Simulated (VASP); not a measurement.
These are PBEsol GGA, VASP's PBE PAW potentials (set 64) (plane waves; VASP) values and carry that method's errors.

VASP ran on this input.

### KPOINTS
```
Automatic
0
Gamma
8 8 8
```

**INCAR**
```
SYSTEM = Ni(BW)2
PREC = Accurate; ENCUT = 400; LREAL = .FALSE.
LASPH = .TRUE.
EDIFF = 1E-6; NELM = 100; ALGO = Normal
LMAXMIX = 6
ISMEAR = -1; SIGMA = 0.1
GGA = PS
ISIF = 2
LWAVE = .FALSE.; LCHARG = .FALSE.
```

POSCAR:
```
Ni(BW)2
1.0
 -1.5713460000   2.2384430000   3.4783760000
  1.5713460000  -2.2384430000   3.4783760000
  1.5713460000   2.2384430000  -3.4783760000
Ni B W
1 2 2
Cart
  0.0000000000   0.0000000000   0.0000000000
 -0.0000000000   0.9124341357   3.4783760000
  1.5713460000   1.3260088643   0.0000000000
 -0.0000000000   2.2384430000   1.3954548837
  1.5713460000   0.0000000000   2.0829211163
```

POTCAR, in this order: Ni B W_sv (PBE.64 set). Program: vasp_std.

### Question
What will the output report for the number of irreducible k-points (NKPTS), largest plane-wave count, number of space-group operations, FFT grid (NGX, NGY, NGZ)?

### Answer

| Property | Value |
|---|---|
| number of irreducible k-points (NKPTS) | 95 |
| largest plane-wave count | 903 |
| number of space-group operations | 8 |
| FFT grid (NGX, NGY, NGZ) | 30 × 30 × 30 |

The structure comes from a computed database's NiW2B2 entry; how it stands against other phases isn't given here. The cell was scaled and not relaxed at this level; it is compressed, at about 15 GPa in this run. The four values are setup counts that follow from the cell, symmetry, cutoff and k-mesh, not converged properties of the material. The run is one of a series of settings (GGA = PS, POTCAR Ni B W_sv (PBE.64 set) against the base run), some of them coarse on purpose. The run is not spin-polarised, so no magnetic state was tried.
